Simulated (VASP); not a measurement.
OSZICAR of a VASP run on PrS (space group Fm-3m):

**OSZICAR**
```
       N       E                     dE             d eps       ncg     rms          rms(c)
DAV:   1     0.145414940301E+03    0.14541E+03   -0.53205E+03   224   0.122E+03
DAV:   2     0.172029483193E+00   -0.14524E+03   -0.14165E+03   312   0.283E+02
DAV:   3    -0.143537485594E+02   -0.14526E+02   -0.14192E+02   358   0.115E+02
DAV:   4    -0.161230733506E+02   -0.17693E+01   -0.16799E+01   380   0.221E+01
DAV:   5    -0.163111243135E+02   -0.18805E+00   -0.17812E+00   352   0.679E+00    0.299E+01
DAV:   6    -0.272502603132E+02   -0.10939E+02   -0.17415E+02   396   0.925E+01    0.662E+01
DAV:   7    -0.138714344450E+02    0.13379E+02   -0.25397E+02   412   0.103E+02    0.198E+01
DAV:   8    -0.147313626918E+02   -0.85993E+00   -0.87827E+00   350   0.188E+01    0.690E+00
DAV:   9    -0.147574810388E+02   -0.26118E-01   -0.91843E-01   386   0.612E+00    0.354E+00
DAV:  10    -0.147708584441E+02   -0.13377E-01   -0.12788E-01   368   0.230E+00    0.238E+00
DAV:  11    -0.147598914274E+02    0.10967E-01   -0.53928E-02   426   0.194E+00    0.107E+00
DAV:  12    -0.147611638678E+02   -0.12724E-02   -0.50825E-02   402   0.154E+00    0.439E-01
DAV:  13    -0.147635361377E+02   -0.23723E-02   -0.11614E-02   392   0.666E-01    0.479E-01
DAV:  14    -0.147633483433E+02    0.18779E-03   -0.27362E-03   394   0.534E-01    0.284E-01
DAV:  15    -0.147629267674E+02    0.42158E-03   -0.35515E-03   402   0.502E-01    0.123E-01
DAV:  16    -0.147628061505E+02    0.12062E-03   -0.54666E-04   350   0.168E-01    0.718E-02
DAV:  17    -0.147629917615E+02   -0.18561E-03   -0.87870E-05   420   0.766E-02    0.426E-02
DAV:  18    -0.147629939571E+02   -0.21956E-05   -0.17289E-05   324   0.217E-02    0.157E-02
DAV:  19    -0.147630040452E+02   -0.10088E-04   -0.91536E-06   308   0.178E-02    0.149E-02
DAV:  20    -0.147630129482E+02   -0.89030E-05   -0.16433E-06   184   0.117E-02    0.107E-02
DAV:  21    -0.147630141530E+02   -0.12048E-05   -0.16416E-06   196   0.847E-03    0.469E-03
DAV:  22    -0.147630135851E+02    0.56789E-06   -0.83811E-07   172   0.779E-03
   1 F= -.14763014E+02 E0= -.14724187E+02  d E =-.776530E-01  mag=     2.5556
```

**Question.** Which electronic solver shows in the log?

**Answer.** It is blocked Davidson (ALGO = Normal, or the opening steps of other solvers). The INCAR had ALGO = Normal.

**Question.** How was spin treated?

**Answer.** Collinear spin (ISPIN = 2): the summary line carries one mag value, 2.56 μB in the cell.

**Question.** Can the final energy be trusted as converged?

**Answer.** Self-consistency was reached. It stopped with EDIFF = 1E-6, NELM = 100 (PBEsol GGA, plane waves, VASP's PBE PAW potentials (set 64)).   The run has a spin-polarised start. Other spin orders were not tried in this run.

The structure comes from a computed database's PrS entry (Fm-3m); how it stands against other phases isn't given here. The cell was not relaxed at this level. The k-mesh is coarse (spacing up to 0.62 per Å, 2π included), so the numbers may not be converged in it. The run is one of a series of settings (KPOINTS 3×3×3 Γ-centred mesh against the base run), some of them coarse on purpose. VASP warned that the highest band is occupied, so more bands are needed.
